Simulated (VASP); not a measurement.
Calculation: PBEsol GGA, VASP's PBE PAW potentials (set 64) (plane waves; VASP).

A VASP calculation is set up with these files.

File KPOINTS:
```
k-points along high-symmetry lines
15
Line-mode
Reciprocal
  0.000000   0.000000   0.000000 ! GAMMA
 -0.500000  -0.500000   0.000000 ! X

 -0.500000  -0.500000   0.000000 ! X
 -0.375000  -0.375000   0.250000 ! U

 -0.375000   0.000000   0.375000 ! K
  0.000000   0.000000   0.000000 ! GAMMA

  0.000000   0.000000   0.000000 ! GAMMA
 -0.000000  -0.000000   0.500000 ! L

 -0.000000  -0.000000   0.500000 ! L
 -0.500000  -0.250000   0.250000 ! W

 -0.500000  -0.250000   0.250000 ! W
 -0.500000  -0.500000   0.000000 ! X
```

POSCAR:
```
GaSb
3.0542090
  0.0000000000   0.9999999829   0.9999999829
  0.9999999829   0.0000000000   0.9999999829
  0.9999999829   0.9999999829   0.0000000000
Ga Sb
1 1
Direct
  0.0000000000   0.0000000000   0.0000000000
  0.2500000000   0.2500000000   0.2500000000
```

### INCAR
```
SYSTEM = GaSb
PREC = Accurate
ENCUT = 400
EDIFF = 1E-7
NELM = 100
ALGO = Normal
LREAL = .FALSE.
LASPH = .TRUE.
ISMEAR = 0
SIGMA = 0.05
GGA = PS
LMAXMIX = 4
LWAVE = .FALSE.
LCHARG = .FALSE.
LORBIT = 11
ICHARG = 11
```

POTCAR, in this order: Ga_d Sb (PBE.64 set). Program: vasp_std. Read from the step before: CHGCAR.

The resulting files:

OSZICAR:
```
       N       E                     dE             d eps       ncg     rms          rms(c)
DAV:   1     0.707672396943E+02    0.70767E+02   -0.78410E+03  2364   0.149E+03
DAV:   2    -0.154931043046E+01   -0.72317E+02   -0.70076E+02  2555   0.277E+02
DAV:   3    -0.650651607928E+01   -0.49572E+01   -0.48969E+01  2930   0.663E+01
DAV:   4    -0.659058922658E+01   -0.84073E-01   -0.83156E-01  2786   0.971E+00
DAV:   5    -0.659291799902E+01   -0.23288E-02   -0.23283E-02  2949   0.138E+00
DAV:   6    -0.659303704797E+01   -0.11905E-03   -0.11904E-03  3322   0.273E-01
DAV:   7    -0.659303768560E+01   -0.63764E-06   -0.63800E-06  2997   0.199E-02
DAV:   8    -0.659303770711E+01   -0.21510E-07   -0.21086E-07  2128   0.280E-03
   1 F= -.65930377E+01 E0= -.65914995E+01  d E =-.307644E-02
```

File OUTCAR:
```
 val. band max:        4.8014141790   @ k =   0.0000   0.0000   0.0000

 cond. band min:       5.1344852211   @ k =   0.0000   0.0000   0.5000



 k-point     1 :       0.0000    0.0000    0.0000
  band No.  band energies     occupation
      1     -10.2267      2.00000
      2     -10.2267      2.00000
      3     -10.2267      2.00000
      4     -10.1755      2.00000
      5     -10.1755      2.00000
      6      -6.7589      2.00000
      7       4.7778      1.64642
      8       4.7778      1.64636
      9       4.7778      1.64636
     10       4.8014      1.20526
     11       7.5345      0.00000
     12       7.5345      0.00000
     13       7.5345      0.00000

 k-point     2 :      -0.0357   -0.0357    0.0000
  band No.  band energies     occupation
      1     -10.2272      2.00000
      2     -10.2262      2.00000
      3     -10.2262      2.00000
      4     -10.1755      2.00000
      5     -10.1753      2.00000
      6      -6.7411      2.00000
      7       4.1932      2.00000
      8       4.7021      1.99785
      9       4.7021      1.99785
     10       5.3726      0.00000
     11       7.4737      0.00000
     12       7.6326      0.00000
     13       7.6326      0.00000

 k-point     3 :      -0.0714   -0.0714    0.0000
  band No.  band energies     occupation
      1     -10.2291      2.00000
      2     -10.2253      2.00000
      3     -10.2253      2.00000
      4     -10.1759      2.00000
      5     -10.1752      2.00000
      6      -6.6880      2.00000
      7       3.5945      2.00000
      8       4.5030      2.00000
      9       4.5030      2.00000
     10       5.9169      0.00000
     11       7.3277      0.00000
     12       7.8987      0.00000
     13       7.8987      0.00000

 k-point     4 :      -0.1071   -0.1071    0.0000
  band No.  band energies     occupation
      1     -10.2323      2.00000
      2     -10.2238      2.00000
      3     -10.2238      2.00000
      4     -10.1764      2.00000
...
```

The density is held fixed in this step, so its total energy and stress have no physical meaning. The band edges at the head of OUTCAR don't give the gap either: smearing partly fills band 10 at Γ, so it is counted as a valence band. With 18 electrons, bands 1 to 9 are the valence bands, and the gap is direct at Γ, about 0.024 eV. Unless said otherwise, spin-orbit coupling is left out, though it shifts the bands of the heavy elements here.

The structure was generated: GaSb was put into the zinc blende type (F-43m), which is its known phase at ambient conditions. It was relaxed first.
